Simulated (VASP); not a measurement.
# RhO2 (Fm-3m) in VASP: single point with PBE+U

Aim: the single point of RhO2 with PBE+U.

All numbers are computed with VASP 6.6.1; they aren't measurements. Logs are shortened: lines on timing, memory, paths and dates and some standing lists are left out, and cuts for length are marked.

## 1. The cell of the first run

It takes space group Fm-3m (No. 225, cubic). Conventional cell: a = 4.794 Å, b = 4.794 Å, c = 4.794 Å, α = 90.00°, β = 90.00°, γ = 90.00°. Within 2.7 Å of Rh (site symmetry m-3m) lie 8 O at 2.08 Å. O (site symmetry -43m) has 4 Rh at 2.08 Å and 6 O at 2.40 Å within 2.7 Å.

## 2. Single point, PBE+U, collinear spin

The input, INCAR:

```
PREC = Accurate
ENCUT = 600
EDIFF = 1E-6
ISMEAR = 0
SIGMA = 0.05
LREAL = False
LASPH = True
NELM = 200
ALGO = Normal
ISIF = 2
LWAVE = False
LCHARG = True
ISPIN = 2
MAGMOM = 0.1 0.01 0.01
LORBIT = 11
LMAXMIX = 4
LDAU = True
LDAUTYPE = 1
LDAUL = 2 -1
LDAUU = 2 0
LDAUJ = 0.7 0
LDAUPRINT = 1
GGA = PE
LELF = True
LVHAR = True
NBANDS = 24
GGA_COMPAT = False
```

The input, KPOINTS:

```
regular mesh
0
Gamma
  7 7 7
```

The input, POSCAR:

```
RhO2
1.0
    0.0000000000      2.3967611300      2.3967611300
    2.3967611300      0.0000000000      2.3967611300
    2.3967611300      2.3967611300      0.0000000000
Rh O
1 2
Direct
    0.0000000000      0.0000000000      0.0000000000
    0.2500000000      0.2500000000      0.2500000000
    0.7500000000      0.7500000000      0.7500000000
```

Potentials or basis: VASP PAW PBE potentials, release 64 (Rh_pv, O).

Launch:

```
> cat potpaw_PBE.64/Rh_pv/POTCAR potpaw_PBE.64/O/POTCAR > POTCAR
> mpirun -np 1 vasp_std > vasp.out
```

OUTCAR:

```text
PREC = Accurate
   ENCUT = 600
   EDIFF = 1E-6
   ISMEAR = 0
   LREAL = False
   LASPH = True
   NELM = 200
   ISIF = 2
   ISPIN = 2
   LORBIT = 11
   GGA = PE

 ion  position               nearest neighbor table
   1  0.000  0.000  0.000-   3 2.08   3 2.08   3 2.08   2 2.08   3 2.08   2 2.08   2 2.08   2 2.08

   2  0.250  0.250  0.250-   1 2.08   1 2.08   1 2.08   1 2.08
   3  0.750  0.750  0.750-   1 2.08   1 2.08   1 2.08   1 2.08

  LATTYP: Found a face centered cubic cell.
 ALAT       =     4.7935222600

  Lattice vectors:

 A1 = (   0.0000000000,   2.3967611300,   2.3967611300)
 A2 = (   2.3967611300,   0.0000000000,   2.3967611300)
 A3 = (   2.3967611300,   2.3967611300,   0.0000000000)

Analysis of symmetry for initial positions (statically):
=====================================================================
 Subroutine PRICEL returns:
 Original cell was already a primitive cell.

 Routine SETGRP: Setting up the symmetry group for a
 face centered cubic supercell.

 Subroutine GETGRP returns: Found 48 space group operations
 (whereof 48 operations were pure point group operations)
 out of a pool of 48 trial point group operations.

The static configuration has the point symmetry O_h .

Analysis of symmetry for dynamics (positions and initial velocities):
=====================================================================
 Subroutine PRICEL returns:
 Original cell was already a primitive cell.

 Routine SETGRP: Setting up the symmetry group for a
 face centered cubic supercell.

 Subroutine GETGRP returns: Found 48 space group operations
 (whereof 48 operations were pure point group operations)
 out of a pool of 48 trial point group operations.

The dynamic configuration has the point symmetry O_h .

Analysis of structural, dynamic, and magnetic symmetry:
=====================================================================
 Subroutine PRICEL returns:
 Original cell was already a primitive cell.

 Routine SETGRP: Setting up the symmetry group for a
 face centered cubic supercell.

 Subroutine GETGRP returns: Found 48 space group operations
 (whereof 48 operations were pure point group operations)
 out of a pool of 48 trial point group operations.

The overall configuration has the point symmetry O_h .

 Subroutine INISYM returns: Found 48 space group operations
 (whereof 48 operations are pure point group operations),
 and found     1 'primitive' translations

----------------------------------------------------------------------------------------

                                     Primitive cell

  volume of cell :      27.5362

  direct lattice vectors                    reciprocal lattice vectors
     0.000000000  2.396761130  2.396761130    -0.208614865  0.208614865  0.208614865
     2.396761130  0.000000000  2.396761130     0.208614865 -0.208614865  0.208614865
     2.396761130  2.396761130  0.000000000     0.208614865  0.208614865 -0.208614865

  length of vectors
     3.389532096  3.389532096  3.389532096     0.361331546  0.361331546  0.361331546

  position of ions in fractional coordinates (direct lattice)
     0.000000000  0.000000000  0.000000000
     0.250000000  0.250000000  0.250000000
     0.750000000  0.750000000  0.750000000

  ion indices of the primitive-cell ions
   primitive index   ion index
                 1           1
                 2           2
                 3           3

----------------------------------------------------------------------------------------

 KPOINTS: regular mesh
[... 73 lines left out ...]
   PSTRESS=    0.0 pullay stress
   NELECT =      27.0000    total number of electrons
   NUPDOWN=      -1.0000    fix difference up-down
   EMIN   =  10.00;   EMAX   =-10.00  energy-range for DOS
   EFERMI =   0.00;   METHOD = LEGACY
   ISMEAR =     0;   SIGMA  =   0.05  broadening in eV -4-tet -1-fermi 0-gaus
   EFERMI_NEDOS =   21; number of points for ismear=-14 and -15
   IALGO  =     38    algorithm
   IMIX   =      4    mixing-type and parameters
     AMIX     =   0.40;   BMIX     =  1.00
     AMIX_MAG =   1.60;   BMIX_MAG =  1.00
  volume/ion in A,a.u.               =       9.18        61.94
  Fermi-wavevector in a.u.,A,eV,Ry     =   1.626402  3.073455 35.989923  2.645185
  Thomas-Fermi vector in A             =   2.719367
   LORBIT       =     11    0 simple, 1 ext, 2 COOP (PROOUT), +10 PAW based schemes
 LDA+U is selected, type is set to LDAUTYPE =  1
   angular momentum for each species LDAUL =     2   -1
   U (eV)           for each species LDAUU =   2.0  0.0
   J (eV)           for each species LDAUJ =   0.7  0.0
   GGA     = PE    functional components
   LHFCALC =     F    Hartree Fock is set to
   AEXX    =    0.0000 exact exchange contribution
   IVDW    =     0    specifies the selected vdW correction
   LEPSILON=     F    determine dielectric tensor
   LRPA    =     F    only Hartree local field effects (RPA)
 spin polarized calculation
 Gauss-broadening in eV      SIGMA  =   0.05
  energy-cutoff  :      600.00
  volume of cell :       27.54
 maximum number of plane-waves:       941
   NGX = 13   NGY = 13   NGZ = 13

atom =   1  type =  1  l = 2

 onsite density matrix

spin component  1

  0.5759 -0.0000 -0.0000  0.0000 -0.0000
 -0.0000  0.5759  0.0000  0.0000  0.0000
 -0.0000  0.0000  0.9065  0.0000  0.0000
  0.0000  0.0000  0.0000  0.5759 -0.0000
 -0.0000  0.0000  0.0000 -0.0000  0.9065

spin component  2

  0.5402 -0.0000 -0.0000  0.0000  0.0000
 -0.0000  0.5402 -0.0000  0.0000  0.0000
 -0.0000 -0.0000  0.9070 -0.0000  0.0000
  0.0000  0.0000 -0.0000  0.5402  0.0000
  0.0000  0.0000  0.0000  0.0000  0.9070

 occupancies and eigenvectors

  o =  0.5402  v =  0.0000  0.0000  0.0000  0.0000  0.0000  1.0000  0.0000  0.0000  0.0000  0.0000      0.0000  0.0000  0.0000  0.0000  0.0000  0.0000  0.0000  0.0000  0.0000  0.0000
  o =  0.5402  v =  0.0000  0.0000  0.0000  0.0000  0.0000  0.0000 -0.9657 -0.0000  0.2598  0.0000      0.0000  0.0000  0.0000  0.0000  0.0000  0.0000  0.0000  0.0000  0.0000  0.0000
  o =  0.5402  v =  0.0000  0.0000  0.0000  0.0000  0.0000  0.0000 -0.2598  0.0000 -0.9657 -0.0000      0.0000  0.0000  0.0000  0.0000  0.0000  0.0000  0.0000  0.0000  0.0000  0.0000
  o =  0.5759  v =  1.0000  0.0000  0.0000  0.0000  0.0000  0.0000  0.0000  0.0000  0.0000  0.0000      0.0000  0.0000  0.0000  0.0000  0.0000  0.0000  0.0000  0.0000  0.0000  0.0000
  o =  0.5759  v =  0.0000  0.9724  0.0000 -0.2333  0.0000  0.0000  0.0000  0.0000  0.0000  0.0000      0.0000  0.0000  0.0000  0.0000  0.0000  0.0000  0.0000  0.0000  0.0000  0.0000
  o =  0.5759  v =  0.0000 -0.2333 -0.0000 -0.9724 -0.0000  0.0000  0.0000  0.0000  0.0000  0.0000      0.0000  0.0000  0.0000  0.0000  0.0000  0.0000  0.0000  0.0000  0.0000  0.0000
  o =  0.9065  v =  0.0000  0.0000 -0.9980  0.0000 -0.0625  0.0000  0.0000  0.0000  0.0000  0.0000      0.0000  0.0000  0.0000  0.0000  0.0000  0.0000  0.0000  0.0000  0.0000  0.0000
  o =  0.9065  v =  0.0000 -0.0000 -0.0625  0.0000  0.9980  0.0000  0.0000  0.0000  0.0000  0.0000      0.0000  0.0000  0.0000  0.0000  0.0000  0.0000  0.0000  0.0000  0.0000  0.0000
  o =  0.9070  v =  0.0000  0.0000  0.0000  0.0000  0.0000  0.0000 -0.0000  0.9992  0.0000 -0.0406      0.0000  0.0000  0.0000  0.0000  0.0000  0.0000  0.0000  0.0000  0.0000  0.0000
  o =  0.9070  v =  0.0000  0.0000  0.0000  0.0000  0.0000  0.0000  0.0000  0.0406 -0.0000  0.9992      0.0000  0.0000  0.0000  0.0000  0.0000  0.0000  0.0000  0.0000  0.0000  0.0000

 number of electron      26.9999994 magnetization       0.1309911

 Free energy of the ion-electron system (eV)
  ---------------------------------------------------
  ext. energy  EPLUGINS =         0.00000000
  ---------------------------------------------------
  free energy    TOTEN  =       -17.41599719 eV

  energy without entropy =      -17.41272430  energy(sigma->0) =      -17.41436075

 E-fermi :   8.8384     XC(G=0): -12.9746

 val. band max:        8.8365461291   @ k =  -0.4286   0.2857   0.1429
 cond. band min:       8.8571344839   @ k =  -0.4286   0.4286   0.1429
 fundamental gap:      0.0205883548
 Fermi energy:         8.8384173132

 spin component 1

 k-point     1 :       0.0000    0.0000    0.0000
  band No.  band energies     occupation
      1     -38.8548      1.00000
      2     -38.8548      1.00000
      3     -38.8548      1.00000
      4     -12.6086      1.00000
      5      -8.6592      1.00000
      6       0.2649      1.00000
[... 529 lines left out ...]
     23      29.2269      0.00000
     24      29.9626      0.00000
 Fermi energy:         8.8384173132

 spin component 2

 k-point     1 :       0.0000    0.0000    0.0000
  band No.  band energies     occupation
      1     -38.7617      1.00000
      2     -38.7617      1.00000
      3     -38.7617      1.00000
      4     -12.5904      1.00000
      5      -8.6386      1.00000
      6       0.3404      1.00000
[... 529 lines left out ...]
     23      29.2463      0.00000
     24      29.9788      0.00000

------------------------ aborting loop because EDIFF is reached ----------------------------------------

  FORCE on cell =-STRESS in cart. coord.  units (eV):
  Direction    XX          YY          ZZ          XY          YZ          ZX
  --------------------------------------------------------------------------------------
  -------------------------------------------------------------------------------------
  Total        3.5485117      3.5485117      3.5485117      0.0000000      0.0000000     -0.0000000
  in kB      206.4679128    206.4679128    206.4679128      0.0000000      0.0000000     -0.0000000
  external PRESSURE =     206.4679128 kB  Pullay stress =       0.0000000 kB

 VOLUME and BASIS-vectors are now :
 -----------------------------------------------------------------------------
  energy-cutoff  :      600.00
  volume of cell :       27.54
      direct lattice vectors                 reciprocal lattice vectors
     0.000000000  2.396761130  2.396761130    -0.208614865  0.208614865  0.208614865
     2.396761130  0.000000000  2.396761130     0.208614865 -0.208614865  0.208614865
     2.396761130  2.396761130  0.000000000     0.208614865  0.208614865 -0.208614865

 POSITION                                       TOTAL-FORCE (eV/Angst)
 -----------------------------------------------------------------------------------
      0.00000      0.00000      0.00000        -0.000000      0.000000     -0.000000
      1.19838      1.19838      1.19838         0.000000      0.000000      0.000000
      3.59514      3.59514      3.59514        -0.000000     -0.000000     -0.000000
 -----------------------------------------------------------------------------------
    total drift:                               -0.000000     -0.000000      0.000000

  FREE ENERGIE OF THE ION-ELECTRON SYSTEM (eV)
  ---------------------------------------------------
  free  energy   TOTEN  =       -17.4159971869 eV

  energy  without entropy=      -17.4127243034  energy(sigma->0) =      -17.41436075

 total charge

# of ion       s       p       d       tot
------------------------------------------
    1        0.341   6.348   6.926  13.616
    2        1.603   3.355   0.000   4.957
    3        1.603   3.355   0.000   4.957
--------------------------------------------------
tot          3.547  13.058   6.926  23.531

 magnetization (x)

# of ion       s       p       d       tot
------------------------------------------
    1        0.000   0.001   0.106   0.108
    2        0.004   0.006   0.000   0.010
    3        0.004   0.006   0.000   0.010
--------------------------------------------------
tot          0.007   0.013   0.106   0.127
```

Run time: 39 s. Hardware: 1 thread of Intel Xeon 8481C, shared host; peak memory 0.19 GiB.

What came out:

- Free energy: -17.4160 eV
- Pressure: 20.6 GPa
- Net moment: 0.13 μB per cell
- Site moments: Rh +0.11; O +0.01 μB
- Valence electrons inside the program's atomic spheres: Rh 13.62; O 4.96

Levels at points of the mesh, in eV from the Fermi level:
Spin up:
```
           k point  band 9  band 10  band 11  band 12  band 13  band 14  band 15  band 16  band 17  band 18
(0.00, 0.00, 0.00)   -3.27    -3.27    -2.52    -2.52    -2.52     2.60     2.60     2.60     5.99    12.71
```
Spin down:
```tsv
k point	band 10	band 11	band 12	band 13	band 14	band 15	band 16	band 17
(0.00, 0.00, 0.00)	-3.25	-2.50	-2.50	-2.50	2.72	2.72	2.72	6.01
```

Eigenvalues of the final occupation matrices:
| site | spin | trace | eigenvalues |
| --- | --- | --- | --- |
| site 1 d | 1 | 3.54 | 0.58 0.58 0.58 0.91 0.91 |
| site 1 d | 2 | 3.43 | 0.54 0.54 0.54 0.91 0.91 |

Caveat: the cell stands under pressure; a moment this small can come from the mesh or the smearing; an empty level that is flat over the whole mesh can mark a ghost state of the potentials, or a narrow d or f band.
